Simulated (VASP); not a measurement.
Given:

```
MnAs
1.0
    1.73988    -3.01356     0.00000
    1.73988     3.01356     0.00000
    0.00000     0.00000     5.24883
Mn As
2 2
Direct
  0.00000   0.00000   0.50000
  0.00000   0.00000   0.00000
  0.33333   0.66667   0.25000
  0.66667   0.33333   0.75000
```
Starting moments (μB, in the order of the record's atoms Mn Mn As As): 1.8 1.8 -0.1 -0.1.

These are LDA (Ceperley-Alder, Perdew-Zunger), VASP's LDA PAW potentials (set 64) (plane waves; VASP 6.6.1) values and carry that method's errors. Run with 400 eV cut-off, 11×11×7 Γ-centred mesh, tetrahedra with Blöchl corrections, potentials Mn_pv As.

The job: MnAs (NiAs type), 4 atoms, LDA, static run, 400 eV, 11×11×7 Γ-centred mesh. Roughly how much core time does it take on a busy server core?

About 3 core-minutes (one run on a shared machine, a rough figure). It had 64 irreducible k-points, 24 bands, up to 1014 plane waves and 17 electronic steps.

The compound is MnAs in the NiAs type structure. It was relaxed first, which changed the volume by -19 %.
